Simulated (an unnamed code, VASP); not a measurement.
**Cross-check of PdPt (Pt-Pd-Pd-Pt stack, (111) layers) between VASP and the unnamed code**

Wanted: the spread between two codes on one cell, functional and k mesh. The cell is taken from a series of runs on this material, whose earlier steps may have relaxed, scaled, displaced or heated it; both programs get it as it stands.

Program: the unnamed code. Level of theory: plane waves, with VASP 6.6.1 beside it; LDA. Results are calculated unless marked as measured.

### Step 1. The starting structure

The cell holds 4 atoms: 2 Pt and 2 Pd. Cell: a = 2.664 Å, b = 2.664 Å, c = 37.275 Å, α = 90.0°, β = 90.0°, γ = 120.0°. It derives from PdPt. Vacuum lies along c.

### Step 2. VASP: zone-centre phonons, LDA

Second derivatives magnify differences that forces hide, and they need a tight electronic threshold.

Lines of VASP's logs that name or quote its potential files are left out.

The input, INCAR:

```
SYSTEM = PdPt
PREC = Accurate
ENCUT = 500
EDIFF = 1E-08
NELM = 120
ISMEAR = 1
SIGMA = 0.2
LREAL = .FALSE.
ALGO = Normal
GGA = PW92
NBANDS = 26
LASPH = .TRUE.
LORBIT = 11
LWAVE = .FALSE.
LCHARG = .FALSE.
ISIF = 2
IBRION = 8
GGA_COMPAT = .FALSE.
NELMDL = -8
```

The input, POSCAR:

```
PdPt
1.0
    2.6643989661     -0.0000027962      0.0000000000
   -1.3321970614      2.3074385885      0.0000000000
    0.0000000000      0.0000000000     37.2753573569
Pt Pd
2 2
Direct
    0.0000000000      0.0000000000      0.1466396072
    0.0000000000      0.0000000000      0.3292157905
    0.3333333333      0.6666666667      0.2079079767
    0.6666666667      0.3333333333      0.2679474210
```

The input, KPOINTS:

```
Automatic mesh
0
Gamma
9 9 1
0 0 0
```

The projector-augmented-wave data sets are Pt and Pd (LDA family, release 64).

Started as:

```bash
$ mpirun -np 1 vasp_std
```

Numbers of over 12 decimals in the logs are rounded to 6 here.

Log:

```text
[banner, memory and clock lines left out]
running    1 mpi-ranks, on    1 nodes
 distrk:  each k-point on    1 cores,    1 groups
 distr:  one band on    1 cores,    1 groups

 POSCAR found type information on POSCAR PtPd
 POSCAR found :  2 types and       4 ions
|                                                                             |
|               ----> ADVICE to this user running VASP <----                  |
|                                                                             |
|     You enforced a specific xc type in the INCAR file but a different       |
|     [... a line on the potential file left out ...]
|     I HOPE YOU KNOW WHAT YOU ARE DOING!                                     |
|                                                                             |

 LDA part: xc-table for (Slater(with rela. corr.)+PW92), standard interpolation
 POSCAR, INCAR and KPOINTS ok, starting setup
 FFT: planning ... GRIDC
 FFT: planning ... GRID_SOFT
 FFT: planning ... GRID
 WAVECAR not read
 entering main loop
       N       E                     dE             d eps       ncg     rms          rms(c)
DAV:   1     0.266803371164E+03    0.26680E+03   -0.16395E+04   656   0.120E+03
DAV:   2    -0.150610953545E+02   -0.28186E+03   -0.27064E+03   820   0.260E+02
DAV:   3    -0.282713368251E+02   -0.13210E+02   -0.12602E+02   738   0.572E+01
DAV:   4    -0.285969053930E+02   -0.32557E+00   -0.31680E+00   790   0.868E+00
DAV:   5    -0.286040303439E+02   -0.71250E-02   -0.71049E-02   754   0.126E+00
DAV:   6    -0.286043264089E+02   -0.29607E-03   -0.29599E-03   888   0.238E-01
DAV:   7    -0.286043349825E+02   -0.85735E-05   -0.85732E-05   784   0.338E-02
DAV:   8    -0.286043354162E+02   -0.43371E-06   -0.43374E-06   840   0.671E-03    0.224E+01
DAV:   9    -0.323482087460E+02   -0.37439E+01   -0.55747E+01   646   0.489E+01    0.267E+01
DAV:  10    -0.271049397230E+02    0.52433E+01   -0.30954E+01   680   0.413E+01    0.107E+01
DAV:  11    -0.267643550905E+02    0.34058E+00   -0.26750E+00   682   0.127E+01    0.210E+00
DAV:  12    -0.267145874986E+02    0.49768E-01   -0.30275E-01   678   0.509E+00    0.136E+00
DAV:  13    -0.267069759066E+02    0.76116E-02   -0.19037E-02   720   0.118E+00    0.750E-01
DAV:  14    -0.267039374934E+02    0.30384E-02   -0.11173E-02   676   0.883E-01    0.259E-01
[...]
DAV:  26    -0.267037902048E+02   -0.95270E-06   -0.17923E-08   476   0.784E-04    0.175E-04
DAV:  27    -0.267037905610E+02   -0.35617E-06   -0.38876E-09   458   0.353E-04    0.123E-04
DAV:  28    -0.267037908193E+02   -0.25830E-06   -0.39819E-09   434   0.437E-04    0.212E-04
DAV:  29    -0.267037909201E+02   -0.10077E-06   -0.10496E-09   436   0.237E-04    0.426E-05
DAV:  30    -0.267037909688E+02   -0.48700E-07   -0.28931E-10   418   0.836E-05    0.223E-05
DAV:  31    -0.267037909825E+02   -0.13723E-07   -0.19583E-11   354   0.286E-05    0.303E-05
DAV:  32    -0.267037909934E+02   -0.10890E-07   -0.39649E-11   384   0.407E-05    0.137E-05
DAV:  33    -0.267037909981E+02   -0.47603E-08    0.26544E-11   350   0.170E-05
   1 F= -.26703791E+02 E0= -.26701146E+02  d E =-.793410E-02
 Linear response reoptimize wavefunctions to high precision
DAV:   1    -0.267037909997E+02   -0.16194E-08    0.36578E-11   352   0.145E-05
DAV:   2    -0.267037909998E+02   -0.87311E-10    0.44636E-11   352   0.495E-06
 Linear response DOF=           4
 Linear response progress:
  Degree of freedom:   1/  4
       N       E                     dE             d eps       ncg     rms          rms(c)
RMM:   1    -0.224439737191E+00   -0.22444E+00   -0.22228E-01  3358   0.288E+00
RMM:   2    -0.223405619481E+00    0.10341E-02   -0.34436E-03  3207   0.364E-01    0.113E-01
RMM:   3    -0.222667214860E+00    0.73840E-03   -0.27919E-04  3210   0.974E-02    0.608E-02
RMM:   4    -0.222463530409E+00    0.20368E-03   -0.50248E-04  3406   0.109E-01    0.228E-01
RMM:   5    -0.222160685736E+00    0.30284E-03   -0.40237E-05  3369   0.332E-02    0.234E-02
RMM:   6    -0.222146748421E+00    0.13937E-04   -0.49246E-06  3357   0.122E-02    0.192E-02
RMM:   7    -0.222126734181E+00    0.20014E-04   -0.34365E-06  3417   0.102E-02    0.961E-03
RMM:   8    -0.222071688634E+00    0.55046E-04   -0.24015E-06  3432   0.847E-03    0.151E-02
RMM:   9    -0.222061921053E+00    0.97676E-05   -0.97597E-07  3415   0.582E-03    0.177E-03
RMM:  10    -0.222059580328E+00    0.23407E-05    0.46690E-07  3396   0.106E-03    0.102E-03
RMM:  11    -0.222058511788E+00    0.10685E-05    0.12321E-07  3420   0.282E-04    0.258E-04
RMM:  12    -0.222057921232E+00    0.59056E-06    0.42846E-08  3507   0.868E-05    0.218E-04
RMM:  13    -0.222057794318E+00    0.12691E-06    0.11005E-08  3464   0.460E-05    0.751E-05
RMM:  14    -0.222057783414E+00    0.10904E-07    0.53431E-09  3460   0.137E-05    0.127E-05
RMM:  15    -0.222057784774E+00   -0.13595E-08   -0.82300E-11  3445   0.683E-06    0.286E-06
 first order change of Fermi-energy  -0.28455E-03
 force on displaced ion       1 direction 1 :  -0.828   0.000   0.001
 Linear response progress:
  Degree of freedom:   2/  4
       N       E                     dE             d eps       ncg     rms          rms(c)
RMM:   1    -0.342474287700E+00   -0.34247E+00   -0.25797E-01   990   0.310E+00
RMM:   2    -0.339074916954E+00    0.33994E-02   -0.48419E-03   944   0.428E-01    0.268E-01
RMM:   3    -0.395633778248E+00   -0.56559E-01   -0.62007E-03  1023   0.358E-01    0.305E+00
RMM:   4    -0.343095139902E+00    0.52539E-01   -0.22809E-03  1008   0.234E-01    0.834E-01
RMM:   5    -0.342125004157E+00    0.97014E-03   -0.15947E-03  1011   0.219E-01    0.827E-01
RMM:   6    -0.339545669237E+00    0.25793E-02   -0.89479E-04  1002   0.156E-01    0.277E-01
RMM:   7    -0.339597570346E+00   -0.51901E-04   -0.22653E-04   968   0.818E-02    0.248E-01
RMM:   8    -0.339152400948E+00    0.44517E-03   -0.57785E-05   994   0.395E-02    0.444E-02
RMM:   9    -0.339077341924E+00    0.75059E-04   -0.42884E-06  1006   0.935E-03    0.138E-02
RMM:  10    -0.339056492019E+00    0.20850E-04   -0.85345E-07  1003   0.372E-03    0.162E-03
RMM:  11    -0.339051745411E+00    0.47466E-05   -0.58741E-08  1013   0.831E-04    0.708E-04
RMM:  12    -0.339051894818E+00   -0.14941E-06   -0.38843E-08  1022   0.342E-04    0.509E-04
RMM:  13    -0.339052069126E+00   -0.17431E-06   -0.60654E-08  1035   0.107E-04    0.136E-04
RMM:  14    -0.339052275883E+00   -0.20676E-06   -0.57847E-08  1042   0.458E-05    0.372E-05
RMM:  15    -0.339052597912E+00   -0.32203E-06   -0.57259E-08  1059   0.485E-05    0.333E-05
RMM:  16    -0.339052772474E+00   -0.17456E-06   -0.70960E-08  1083   0.445E-05    0.125E-05
RMM:  17    -0.339052907446E+00   -0.13497E-06   -0.54910E-08  1085   0.390E-05    0.224E-05
RMM:  18    -0.339052944200E+00   -0.36754E-07   -0.39862E-08   999   0.148E-05    0.328E-06
RMM:  19    -0.339052945723E+00   -0.15223E-08   -0.56341E-09   904   0.750E-06    0.273E-06
 first order change of Fermi-energy   0.28854E+00
 force on displaced ion       1 direction 3 :   0.000  -0.000  -6.649
 Linear response progress:
  Degree of freedom:   3/  4
       N       E                     dE             d eps       ncg     rms          rms(c)
RMM:   1    -0.240031294083E+00   -0.24003E+00   -0.24758E-01  3397   0.302E+00
RMM:   2    -0.236905888701E+00    0.31254E-02   -0.34508E-03  3205   0.382E-01    0.112E-01
RMM:   3    -0.236498244390E+00    0.40764E-03   -0.28947E-04  3224   0.951E-02    0.577E-02
RMM:   4    -0.236417175711E+00    0.81069E-04   -0.37508E-04  3325   0.960E-02    0.143E-01
RMM:   5    -0.236298089765E+00    0.11909E-03   -0.17572E-05  3342   0.236E-02    0.208E-02
RMM:   6    -0.236239996334E+00    0.58093E-04   -0.58367E-06  3345   0.132E-02    0.215E-02
RMM:   7    -0.236216694865E+00    0.23301E-04   -0.51334E-06  3426   0.123E-02    0.133E-02
RMM:   8    -0.236186187677E+00    0.30507E-04   -0.99941E-07  3386   0.653E-03    0.805E-03
RMM:   9    -0.236185008598E+00    0.11791E-05    0.18997E-07  3376   0.328E-03    0.971E-04
RMM:  10    -0.236181849958E+00    0.31586E-05    0.10147E-06  3400   0.682E-04    0.852E-04
RMM:  11    -0.236179970181E+00    0.18798E-05    0.21611E-07  3418   0.231E-04    0.227E-04
RMM:  12    -0.236179148398E+00    0.82178E-06    0.10385E-07  3469   0.939E-05    0.902E-05
RMM:  13    -0.236179108199E+00    0.40199E-07   -0.40396E-09  3413   0.503E-05    0.105E-05
RMM:  14    -0.236179051931E+00    0.56268E-07    0.53594E-09  3485   0.139E-05    0.703E-06
RMM:  15    -0.236179044466E+00    0.74651E-08    0.46127E-09  3319   0.520E-06    0.140E-06
 first order change of Fermi-energy   0.51876E-03
 force on displaced ion       3 direction 1 :  -2.493   0.001  -0.001
 Linear response progress:
  Degree of freedom:   4/  4
       N       E                     dE             d eps       ncg     rms          rms(c)
RMM:   1    -0.321661929394E+00   -0.32166E+00   -0.29365E-01  1030   0.317E+00
RMM:   2    -0.310549219427E+00    0.11113E-01   -0.42473E-03   940   0.432E-01    0.220E-01
RMM:   3    -0.321370183980E+00   -0.10821E-01   -0.14115E-03   991   0.169E-01    0.133E+00
RMM:   4    -0.314837454499E+00    0.65327E-02   -0.12422E-04   980   0.556E-02    0.833E-01
RMM:   5    -0.312862217449E+00    0.19752E-02   -0.13683E-03  1122   0.197E-01    0.661E-01
RMM:   6    -0.310968712572E+00    0.18935E-02   -0.78980E-04  1069   0.152E-01    0.449E-02
RMM:   7    -0.310935765162E+00    0.32947E-04   -0.19575E-05   985   0.230E-02    0.489E-02
RMM:   8    -0.310932075972E+00    0.36892E-05   -0.51530E-06   995   0.132E-02    0.177E-02
RMM:   9    -0.310904877816E+00    0.27198E-04   -0.15247E-06   998   0.530E-03    0.557E-03
RMM:  10    -0.310892749190E+00    0.12129E-04   -0.15772E-07  1000   0.234E-03    0.167E-03
RMM:  11    -0.310890543970E+00    0.22052E-05   -0.57817E-08  1015   0.510E-04    0.100E-03
RMM:  12    -0.310890714013E+00   -0.17004E-06   -0.11986E-07  1028   0.170E-04    0.392E-04
RMM:  13    -0.310891101143E+00   -0.38713E-06   -0.25218E-07  1025   0.960E-05    0.428E-05
RMM:  14    -0.310891150761E+00   -0.49619E-07   -0.34782E-07  1042   0.344E-05    0.188E-05
RMM:  15    -0.310891182953E+00   -0.32192E-07   -0.10722E-07  1059   0.404E-05    0.450E-05
RMM:  16    -0.310891171825E+00    0.11128E-07   -0.16374E-07  1065   0.178E-05    0.172E-05
RMM:  17    -0.310891164310E+00    0.75149E-08   -0.49877E-08  1096   0.297E-05    0.740E-06
 first order change of Fermi-energy  -0.12869E+00
 force on displaced ion       3 direction 3 :  -0.000   0.000 -12.573
 Linear response finished
```

Hardware: 1 MPI rank of Intel Xeon 6975P-C (Granite Rapids), shared host.

Parts of OUTCAR (step 2):

```text
ion  position               nearest neighbor table
   1  0.000  0.000  0.147-   3 2.75   3 2.75   3 2.75
   2  0.000  0.000  0.329-   4 2.75   4 2.75   4 2.75
   3  0.333  0.667  0.208-   4 2.72   4 2.72   4 2.72   1 2.75   1 2.75   1 2.75
   4  0.667  0.333  0.268-   3 2.72   3 2.72   3 2.72   2 2.75   2 2.75   2 2.75

  LATTYP: Found a hexagonal cell.
 ALAT       =     2.6643989661
 C/A-ratio  =    13.9901560656

 Subroutine GETGRP returns: Found 12 space group operations
 (whereof  6 operations were pure point group operations)

The static configuration has the point symmetry C_3v.
 The point group associated with its full space group is D_3d.

 Found     12 irreducible k-points:

   k-points           NKPTS =     12   k-points in BZ     NKDIM =     12   number of bands    NBANDS=     26

   dimension x,y,z NGX =    20 NGY =   20 NGZ =  280
   dimension x,y,z NGXF=    40 NGYF=   40 NGZF=  560

   ENCUT  =  500.0 eV  36.75 Ry    6.06 a.u.   4.86  4.86 67.96*2*pi/ulx,y,z

   NELECT =      40.0000    total number of electrons

 k-points in reciprocal lattice and weights: Automatic mesh
   0.00000000  0.00000000  0.00000000       0.012
   0.11111111  0.00000000  0.00000000       0.074
   0.22222222  0.00000000  0.00000000       0.074
   0.33333333  0.00000000  0.00000000       0.074
   0.44444444  0.00000000  0.00000000       0.074
   0.11111111  0.11111111  0.00000000       0.074
   0.22222222  0.11111111  0.00000000       0.148
   0.33333333  0.11111111  0.00000000       0.148
   0.44444444  0.11111111  0.00000000       0.074
   0.22222222  0.22222222  0.00000000       0.074
   0.33333333  0.22222222  0.00000000       0.148
   0.33333333  0.33333333  0.00000000       0.025

 average (electrostatic) potential at core
       1 -75.4825       2 -75.4825       3 -82.5757       4 -82.5757

  Total        0.4117901      0.4117901     -0.3202907      0.0000000      0.0000000      0.0000000
  in kB        2.8789592      2.8789592     -2.2392571      0.0000000      0.0000000      0.0000000
  external PRESSURE =       1.1728871 kB  Pullay stress =       0.0000000 kB

  energy-cutoff  :      500.00
  volume of cell :      229.17
      direct lattice vectors                 reciprocal lattice vectors
     2.664398966 -0.000002796  0.000000000     0.375319394  0.216690228  0.000000000
    -1.332197061  2.307438589  0.000000000     0.000000455  0.433381244  0.000000000
     0.000000000  0.000000000 37.275357357     0.000000000  0.000000000  0.026827375

 POSITION                                       TOTAL-FORCE (eV/Angst)
 -----------------------------------------------------------------------------------
      0.00000      0.00000      5.46604        -0.000000      0.000000      0.039760
      0.00000      0.00000     12.27164         0.000000     -0.000000     -0.039760
      0.00000      1.53829      7.74984         0.000000      0.000000      0.008706
      1.33220      0.76914      9.98784        -0.000000     -0.000000     -0.008706
 -----------------------------------------------------------------------------------
    total drift:                                0.000000     -0.000000      0.000002

 Eigenvectors and eigenvalues of the dynamical matrix
 ----------------------------------------------------

   1 f  =    6.797747 THz    42.711503 2PiTHz  226.748428 cm-1    28.113209 meV
             X         Y         Z           dx          dy          dz
      0.000000  0.000000  5.466044     0.000000    0.000000    0.210168
      0.000000  0.000000 12.271636    -0.000000   -0.000000   -0.210168
      0.000002  1.538291  7.749844    -0.000000   -0.000000   -0.675151
      1.332200  0.769144  9.987836     0.000000    0.000000    0.675151

   2 f  =    4.843901 THz    30.435127 2PiTHz  161.575140 cm-1    20.032755 meV
             X         Y         Z           dx          dy          dz
      0.000000  0.000000  5.466044     0.000000    0.000000    0.419574
      0.000000  0.000000 12.271636    -0.000000   -0.000000    0.419574
      0.000002  1.538291  7.749844    -0.000000   -0.000000   -0.569173
      1.332200  0.769144  9.987836     0.000000    0.000000   -0.569173

   3 f  =    3.196006 THz    20.081099 2PiTHz  106.607291 cm-1    13.217614 meV
             X         Y         Z           dx          dy          dz
      0.000000  0.000000  5.466044    -0.168024   -0.077454    0.000000
      0.000000  0.000000 12.271636     0.168024    0.077454   -0.000000
      0.000002  1.538291  7.749844     0.619791    0.285705   -0.000000
      1.332200  0.769144  9.987836    -0.619791   -0.285705   -0.000000

   4 f  =    3.196006 THz    20.081099 2PiTHz  106.607291 cm-1    13.217614 meV
             X         Y         Z           dx          dy          dz
      0.000000  0.000000  5.466044    -0.077454    0.168024   -0.000000
      0.000000  0.000000 12.271636     0.077454   -0.168024    0.000000
      0.000002  1.538291  7.749844     0.285705   -0.619791    0.000000
      1.332200  0.769144  9.987836    -0.285705    0.619791    0.000000

   5 f  =    2.176134 THz    13.673053 2PiTHz   72.588015 cm-1     8.999763 meV
             X         Y         Z           dx          dy          dz
      0.000000  0.000000  5.466044    -0.000000   -0.000000   -0.675151
      0.000000  0.000000 12.271636    -0.000000   -0.000000    0.675151
      0.000002  1.538291  7.749844     0.000000    0.000000   -0.210168
      1.332200  0.769144  9.987836     0.000000    0.000000    0.210168

   6 f  =    1.719320 THz    10.802803 2PiTHz   57.350326 cm-1     7.110531 meV
             X         Y         Z           dx          dy          dz
      0.000000  0.000000  5.466044     0.381491    0.175854   -0.000000
      0.000000  0.000000 12.271636     0.381491    0.175854    0.000000
      0.000002  1.538291  7.749844    -0.516565   -0.238119   -0.000000
      1.332200  0.769144  9.987836    -0.516565   -0.238119    0.000000

   7 f  =    1.719320 THz    10.802803 2PiTHz   57.350326 cm-1     7.110531 meV
             X         Y         Z           dx          dy          dz
      0.000000  0.000000  5.466044     0.175854   -0.381491    0.000000
      0.000000  0.000000 12.271636     0.175854   -0.381491   -0.000000
      0.000002  1.538291  7.749844    -0.238119    0.516565    0.000000
      1.332200  0.769144  9.987836    -0.238119    0.516565    0.000000

   8 f  =    0.597535 THz     3.754424 2PiTHz   19.931625 cm-1     2.471205 meV
             X         Y         Z           dx          dy          dz
      0.000000  0.000000  5.466044    -0.619793   -0.285702    0.000000
      0.000000  0.000000 12.271636     0.619793    0.285702    0.000000
      0.000002  1.538291  7.749844    -0.168025   -0.077453    0.000000
      1.332200  0.769144  9.987836     0.168025    0.077453    0.000000

   9 f  =    0.597535 THz     3.754424 2PiTHz   19.931625 cm-1     2.471205 meV
             X         Y         Z           dx          dy          dz
      0.000000  0.000000  5.466044    -0.285702    0.619793   -0.000000
      0.000000  0.000000 12.271636     0.285702   -0.619793   -0.000000
      0.000002  1.538291  7.749844    -0.077453    0.168025   -0.000000
      1.332200  0.769144  9.987836     0.077453   -0.168025   -0.000000

  10 f/i=    0.000088 THz     0.000552 2PiTHz    0.002933 cm-1     0.000364 meV
             X         Y         Z           dx          dy          dz
      0.000000  0.000000  5.466044    -0.563240   -0.079377   -0.000000
      0.000000  0.000000 12.271636    -0.563240   -0.079377   -0.000000
      0.000002  1.538291  7.749844    -0.415961   -0.058621   -0.000000
      1.332200  0.769144  9.987836    -0.415961   -0.058621   -0.000000

  11 f/i=    0.000088 THz     0.000552 2PiTHz    0.002933 cm-1     0.000364 meV
             X         Y         Z           dx          dy          dz
      0.000000  0.000000  5.466044    -0.079377    0.563240    0.000000
      0.000000  0.000000 12.271636    -0.079377    0.563240    0.000000
      0.000002  1.538291  7.749844    -0.058621    0.415961    0.000000
      1.332200  0.769144  9.987836    -0.058621    0.415961    0.000000

  12 f/i=    0.004479 THz     0.028145 2PiTHz    0.149420 cm-1     0.018526 meV
             X         Y         Z           dx          dy          dz
      0.000000  0.000000  5.466044     0.000000    0.000000   -0.569173
      0.000000  0.000000 12.271636     0.000000    0.000000   -0.569173
      0.000002  1.538291  7.749844     0.000000    0.000000   -0.419574
      1.332200  0.769144  9.987836     0.000000    0.000000   -0.419574

 ELASTIC MODULI CONTR FROM IONIC RELAXATION (kBar)
 Direction    XX          YY          ZZ          XY          YZ          ZX
 --------------------------------------------------------------------------------
 XX        -198.7436   -159.6671   -345.6902     -0.0000     18.2716     -0.0001
 YY        -159.6671   -198.7436   -345.6902     -0.0000    -18.2716      0.0001
 ZZ        -345.6902   -345.6902   -675.3949     -0.0000     -0.0000     -0.0000
 XY          -0.0000     -0.0000     -0.0000    -19.5382     -0.0001    -17.1197
 YZ          18.2716    -18.2716     -0.0000     -0.0001    -18.8838      0.0000
 ZX          -0.0001      0.0001     -0.0000    -17.1197      0.0000    -17.4836
 --------------------------------------------------------------------------------
```

(Continued in part 2 of 2.)

[Lines on the potential files, build, host, timing and source positions are cut from VASP's logs without a mark.]

[Logs are printed without paths, hosts, clocks, repeated set-up lines and the standing remarks that a program may print on its own settings, such as how far it seeks lower states.]

[Hosts, paths, dates, database ids (printed as entryN), source tags and the programs' standing remarks are cut or masked in the printed files.]

[VASP runs that did not converge can be left out without a line of their own.]
